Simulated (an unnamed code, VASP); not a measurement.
**One calculation of TaSO, two programs**

```xyz
3
Lattice="3.4486 0.0000 0.0000 -1.7243 2.9866 0.0000 0.0000 0.0000 32.0000" Properties=species:S:1:pos:R:3 pbc="T T T"
Ta    0.0000    0.0000   16.0000
O     0.0000    1.9910   17.4625
S     1.7243    0.9955   14.5375
```

The cell was built by a generator and needn't be a form met in nature.

Alike in both runs: task single point; functional PBE; dispersion D3(BJ); k mesh 6 × 6 × 1; occupations gaussian, width 0.1 eV; no spin polarisation.

```csv
,VASP,unnamed code
version,VASP 6.6.1,unnamed code
potentials or method,"VASP PAW PBE potentials, release 64 (Ta_pv, O, S)","scalar-relativistic, plane waves, PAW"
plane-wave cutoff (eV),520,420
valence electrons in the cell,23,25
```

The unnamed code gave:

| Quantity | Value |
| --- | --- |
| gap on the k mesh at the Fermi level (eV) | none |
| rms of the force components (eV/Å) | 2.229 |

What did VASP give for the same quantities?

gap on the k mesh at the Fermi level (eV): none; rms of the force components (eV/Å): 2.219.

Atom by atom the forces differ by 0.010 eV/Å (rms over components). A gap of «none» marks a metal or a gap that the smearing closes. With one functional, cell and mesh, what is left measures potentials, basis and numerics. The two sets of potentials don't hold the same shells in valence.

Caveats: an odd number of electrons without spin polarisation forces a metal; a magnetic or distorted state may lie lower. Spin-orbit coupling is left out, which matters for the levels of Ta.
